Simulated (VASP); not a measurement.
# PbO in VASP: single point with LDA

Aim: the single point of PbO with LDA.

All numbers are computed with VASP 6.6.1; they aren't measurements. Logs are shortened: lines on timing, memory, paths and dates and some standing lists are left out, and cuts for length are marked.

**1. The cell of the first run**

The cell holds a slab with vacuum, 12 atoms: a = 3.933 Å, b = 3.933 Å, c = 51.443 Å, α = 90.00°, β = 90.00°, γ = 90.00°.

**2. Single point, LDA**

Contents of INCAR:

```
PREC = Accurate ; ENCUT = 520
EDIFF = 1E-7 ; ISMEAR = -1
SIGMA = 0.05 ; LREAL = F
LASPH = T ; NELM = 100
ALGO = Normal ; ISIF = 2
LWAVE = F ; LCHARG = F
LDIPOL = T ; IDIPOL = 3
DIPOL = 0.5 0.5 0.500 ; NBANDS = 72
```

Contents of KPOINTS:

```
regular mesh
0
Gamma
  7 7 1
```

Contents of POSCAR:

```
PbO
1.0
    3.9330451976      0.0000000000      0.0000000000
    0.0000000000      3.9330451976      0.0000000000
    0.0000000000      0.0000000000     51.4426406866
Pb O
6 6
Direct
    0.5000000000      0.0000000000      0.3815202685
    0.0000000000      0.5000000000      0.4275808112
    0.5000000000      0.0000000000      0.4770136493
    0.0000000000      0.5000000000      0.5229863507
    0.5000000000      0.0000000000      0.5724191888
    0.0000000000      0.5000000000      0.6184797315
    0.0000000000      0.0000000000      0.4045436724
    0.5000000000      0.5000000000      0.4045436724
    0.0000000000      0.0000000000      0.5000000000
    0.5000000000      0.5000000000      0.5000000000
    0.0000000000      0.0000000000      0.5954563276
    0.5000000000      0.5000000000      0.5954563276
```

Potentials or basis: VASP PAW LDA potentials, release 64 (Pb_d, O).

Command:

```
$ cat potpaw_LDA.64/Pb_d/POTCAR potpaw_LDA.64/O/POTCAR > POTCAR
$ mpirun -np 1 vasp_std > vasp.out
```

OUTCAR:

```text
PREC = Accurate
   ENCUT = 520
   EDIFF = 1E-7
   ISMEAR = -1
   LREAL = F
   LASPH = T
   NELM = 100
   ISIF = 2

 ion  position               nearest neighbor table
   1  0.500  0.000  0.382-   7 2.30   8 2.30   8 2.30   7 2.30   2 3.65   2 3.65   2 3.65   2 3.65

   2  0.000  0.500  0.428-   7 2.30   8 2.30   7 2.30   8 2.30   1 3.65   1 3.65   1 3.65   1 3.65
                             3 3.77   3 3.77   3 3.77   3 3.77
   3  0.500  0.000  0.477-   9 2.29  10 2.29  10 2.29   9 2.29   4 3.65   4 3.65   4 3.65   4 3.65
                             2 3.77   2 3.77   2 3.77   2 3.77
   4  0.000  0.500  0.523-   9 2.29  10 2.29   9 2.29  10 2.29   3 3.65   3 3.65   3 3.65   3 3.65
                             5 3.77   5 3.77   5 3.77   5 3.77
   5  0.500  0.000  0.572-  11 2.30  12 2.30  12 2.30  11 2.30   6 3.65   6 3.65   6 3.65   6 3.65
                             4 3.77   4 3.77   4 3.77   4 3.77
   6  0.000  0.500  0.618-  11 2.30  12 2.30  11 2.30  12 2.30   5 3.65   5 3.65   5 3.65   5 3.65

   7  0.000  0.000  0.405-   1 2.30   1 2.30   2 2.30   2 2.30
   8  0.500  0.500  0.405-   1 2.30   1 2.30   2 2.30   2 2.30
   9  0.000  0.000  0.500-   3 2.29   4 2.29   4 2.29   3 2.29
  10  0.500  0.500  0.500-   3 2.29   4 2.29   3 2.29   4 2.29
  11  0.000  0.000  0.595-   6 2.30   6 2.30   5 2.30   5 2.30
  12  0.500  0.500  0.595-   6 2.30   6 2.30   5 2.30   5 2.30

  LATTYP: Found a simple tetragonal cell.
 ALAT       =     3.9330451976
 C/A-ratio  =    13.0795956065

  Lattice vectors:

 A1 = (   3.9330451976,   0.0000000000,   0.0000000000)
 A2 = (   0.0000000000,   3.9330451976,   0.0000000000)
 A3 = (   0.0000000000,   0.0000000000,  51.4426406866)

Analysis of symmetry for initial positions (statically):
=====================================================================
 Subroutine PRICEL returns:
 Original cell was already a primitive cell.

 Routine SETGRP: Setting up the symmetry group for a
 simple tetragonal supercell.

 Subroutine GETGRP returns: Found 16 space group operations
 (whereof  8 operations were pure point group operations)
 out of a pool of 16 trial point group operations.

The static configuration has the point symmetry D_2d.
 The point group associated with its full space group is D_4h.

Analysis of symmetry for dynamics (positions and initial velocities):
=====================================================================
 Subroutine PRICEL returns:
 Original cell was already a primitive cell.

 Routine SETGRP: Setting up the symmetry group for a
 simple tetragonal supercell.

 Subroutine GETGRP returns: Found 16 space group operations
 (whereof  8 operations were pure point group operations)
 out of a pool of 16 trial point group operations.

The dynamic configuration has the point symmetry D_2d.
 The point group associated with its full space group is D_4h.

 Subroutine INISYM returns: Found 16 space group operations
 (whereof  8 operations are pure point group operations),
 and found     1 'primitive' translations

----------------------------------------------------------------------------------------

                                     Primitive cell

  volume of cell :     795.7582

  direct lattice vectors                    reciprocal lattice vectors
     3.933045198  0.000000000  0.000000000     0.254255914  0.000000000  0.000000000
     0.000000000  3.933045198  0.000000000     0.000000000  0.254255914  0.000000000
     0.000000000  0.000000000 51.442640687     0.000000000  0.000000000  0.019439127

  length of vectors
     3.933045198  3.933045198 51.442640687     0.254255914  0.254255914  0.019439127

  position of ions in fractional coordinates (direct lattice)
     0.500000000  0.000000000  0.381520268
     0.000000000  0.500000000  0.427580811
     0.500000000  0.000000000  0.477013649
     0.000000000  0.500000000  0.522986351
     0.500000000  0.000000000  0.572419189
     0.000000000  0.500000000  0.618479732
     0.000000000  0.000000000  0.404543672
     0.500000000  0.500000000  0.404543672
     0.000000000  0.000000000  0.500000000
     0.500000000  0.500000000  0.500000000
     0.000000000  0.000000000  0.595456328
[... 29 lines left out ...]
     0.000000000  0.036322273  0.000000000     0.000000000  0.142857143  0.000000000
     0.000000000  0.000000000  0.019439127     0.000000000  0.000000000  1.000000000

  Length of vectors
     0.036322273  0.036322273  0.019439127

  Shift w.r.t. Gamma in fractional coordinates (k-lattice)
     0.000000000  0.000000000  0.000000000

 Subroutine IBZKPT returns following result:
 ===========================================

 Found     10 irreducible k-points:

 Following reciprocal coordinates:
            Coordinates               Weight
  0.000000  0.000000  0.000000      1.000000
  0.142857  0.000000  0.000000      4.000000
  0.285714  0.000000  0.000000      4.000000
  0.428571  0.000000  0.000000      4.000000
  0.142857  0.142857  0.000000      4.000000
  0.285714  0.142857  0.000000      8.000000
  0.428571  0.142857  0.000000      8.000000
  0.285714  0.285714  0.000000      4.000000
  0.428571  0.285714  0.000000      8.000000
  0.428571  0.428571  0.000000      4.000000
   k-points           NKPTS =     10   k-points in BZ     NKDIM =     10   number of bands    NBANDS=     72
   number of dos      NEDOS =    301   number of ions     NIONS =     12
   total plane-waves  NPLWV = 345600
   dimension x,y,z NGX =    30 NGY =   30 NGZ =  384
   dimension x,y,z NGXF=    60 NGYF=   60 NGZF=  768
   ions per type =               6   6
   NGX,Y,Z   is equivalent  to a cutoff of  12.68, 12.68, 12.41 a.u.
   NGXF,Y,Z  is equivalent  to a cutoff of  25.36, 25.36, 24.82 a.u.
 SYSTEM =  unknown system
   PREC   = accura    normal or accurate (medium, high low for compatibility)
   ISTART =      0    job   : 0-new  1-cont  2-samecut
   ICHARG =      2    charge: 1-file 2-atom 10-const
   ISPIN  =      1    spin polarized calculation?
   LNONCOLLINEAR =      F non collinear calculations
   LSORBIT =      F    spin-orbit coupling
   LASPH  =      T    aspherical Exc in radial PAW
   ENCUT  =  520.0 eV  38.22 Ry    6.18 a.u.   7.31  7.31 95.65*2*pi/ulx,y,z
   NELM   =    100;   NELMIN=  2; NELMDL= -5     # of ELM steps
   EDIFF  = 0.1E-06   stopping-criterion for ELM
   LREAL  =      F    real-space projection
   EDIFFG = 0.1E-05   stopping-criterion for IOM
   NSW    =      0    number of steps for IOM
   IBRION =     -1    ionic relax: 0-MD 1-quasi-New 2-CG
   NFREE  =      0    steps in history (QN), initial steepest desc. (CG)
   ISIF   =      2    stress and relaxation
   ISYM   =      2    0-nonsym 1-usesym 2-fastsym
   POTIM  = 0.5000    time-step for ionic-motion
   TEBEG  =    0.0;   TEEND  =   0.0 temperature during run
   PSTRESS=    0.0 pullay stress
   NELECT =     120.0000    total number of electrons
   NUPDOWN=      -1.0000    fix difference up-down
   EMIN   =  10.00;   EMAX   =-10.00  energy-range for DOS
   EFERMI =   0.00;   METHOD = LEGACY
   ISMEAR =    -1;   SIGMA  =   0.05  broadening in eV -4-tet -1-fermi 0-gaus
   EFERMI_NEDOS =   21; number of points for ismear=-14 and -15
   IALGO  =     38    algorithm
   IMIX   =      4    mixing-type and parameters
     AMIX     =   0.40;   BMIX     =  1.00
     AMIX_MAG =   1.60;   BMIX_MAG =  1.00
  volume/ion in A,a.u.               =      66.31       447.50
  Fermi-wavevector in a.u.,A,eV,Ry     =   0.871381  1.646672 10.330975  0.759305
  Thomas-Fermi vector in A             =   1.990481
   LORBIT       =      0    0 simple, 1 ext, 2 COOP (PROOUT), +10 PAW based schemes
   GGA     = CA    functional components
   LHFCALC =     F    Hartree Fock is set to
   AEXX    =    0.0000 exact exchange contribution
   IVDW    =     0    specifies the selected vdW correction
   LEPSILON=     F    determine dielectric tensor
   LRPA    =     F    only Hartree local field effects (RPA)
 non-spin polarized calculation
  energy-cutoff  :      520.00
  volume of cell :      795.76
 maximum number of plane-waves:     21591
 NGX is ok and might be reduce to    30
   NGX = 15   NGY = 15   NGZ =191

 number of electron     119.9999975 magnetization

 dipolmoment           0.000000      0.000000      0.000000 electrons x Angstroem

 Free energy of the ion-electron system (eV)
  ---------------------------------------------------
  ext. energy  EPLUGINS =         0.00000000
  ---------------------------------------------------
  free energy    TOTEN  =       -72.93418184 eV

  energy without entropy =      -72.93418182  energy(sigma->0) =      -72.93418183

 E-fermi :  -0.8539     XC(G=0):  -3.2965

 val. band max:       -1.6939065897   @ k =   0.1429   0.0000   0.0000
 cond. band min:      -0.0183621482   @ k =   0.4286   0.4286   0.0000
 fundamental gap:      1.6755444415
 Fermi energy:        -0.8539020307

 k-point     1 :       0.0000    0.0000    0.0000
  band No.  band energies     occupation
      1     -20.0492      2.00000
      2     -20.0286      2.00000
      3     -20.0212      2.00000
      4     -19.4499      2.00000
      5     -19.4335      2.00000
      6     -19.4296      2.00000
[... 739 lines left out ...]
     71       3.8535      0.00000
     72       4.0450      0.00000

------------------------ aborting loop because EDIFF is reached ----------------------------------------

 vacuum level on the upper side and lower side of the slab       (xc-potential included)        -0.090        -0.090

  FORCE on cell =-STRESS in cart. coord.  units (eV):
  Direction    XX          YY          ZZ          XY          YZ          ZX
  --------------------------------------------------------------------------------------
  -------------------------------------------------------------------------------------
  Total        0.3456384      0.3456384      0.3524392      0.0000000      0.0000000     -0.0000000
  in kB        0.6959073      0.6959073      0.7096002      0.0000000      0.0000000     -0.0000000
  external PRESSURE =       0.7004716 kB  Pullay stress =       0.0000000 kB

 VOLUME and BASIS-vectors are now :
 -----------------------------------------------------------------------------
  energy-cutoff  :      520.00
  volume of cell :      795.76
      direct lattice vectors                 reciprocal lattice vectors
     3.933045198  0.000000000  0.000000000     0.254255914  0.000000000  0.000000000
     0.000000000  3.933045198  0.000000000     0.000000000  0.254255914  0.000000000
     0.000000000  0.000000000 51.442640687     0.000000000  0.000000000  0.019439127

 POSITION                                       TOTAL-FORCE (eV/Angst)
 -----------------------------------------------------------------------------------
      1.96652      0.00000     19.62641         0.000000     -0.000000     -0.083198
      0.00000      1.96652     21.99589         0.000000     -0.000000      0.078828
      1.96652      0.00000     24.53884         0.000000     -0.000000     -0.074956
      0.00000      1.96652     26.90380         0.000000      0.000000      0.074956
      1.96652      0.00000     29.44675        -0.000000     -0.000000     -0.078828
      0.00000      1.96652     31.81623         0.000000     -0.000000      0.083198
      0.00000      0.00000     20.81079         0.000000     -0.000000      0.001293
      1.96652      1.96652     20.81079         0.000000     -0.000000      0.001293
      0.00000      0.00000     25.72132         0.000000     -0.000000      0.000000
      1.96652      1.96652     25.72132        -0.000000     -0.000000      0.000000
      0.00000      0.00000     30.63185         0.000000      0.000000     -0.001293
      1.96652      1.96652     30.63185         0.000000      0.000000     -0.001293
 -----------------------------------------------------------------------------------
    total drift:                                0.000000      0.000000     -0.000000

  FREE ENERGIE OF THE ION-ELECTRON SYSTEM (eV)
  ---------------------------------------------------
  free  energy   TOTEN  =       -72.9341818435 eV

  energy  without entropy=      -72.9341818204  energy(sigma->0) =      -72.93418183

 vacuum level on the upper side and lower side of the slab         2.728         2.728
```

It took 17 min on 1 thread of AMD EPYC 9R14 (Zen 4), shared host; peak memory 0.74 GiB.

Results:

```yaml
Free_energy: -72.9342 eV
Largest_force: 0.083 eV/Å
Band_gap_on_the_k_mesh: 1.68 eV (least direct gap 2.04 eV)
```

Forces in eV/Å, atoms in the order of the input:
```
Pb   0.000  0.000 -0.083
Pb   0.000  0.000  0.079
Pb   0.000  0.000 -0.075
Pb   0.000  0.000  0.075
Pb   0.000  0.000 -0.079
Pb   0.000  0.000  0.083
O    0.000  0.000  0.001
O    0.000  0.000  0.001
O    0.000  0.000  0.000
O    0.000  0.000  0.000
O    0.000  0.000 -0.001
O    0.000  0.000 -0.001
```

Caveat: spin-orbit coupling is left out, which moves the levels of the heavy elements.
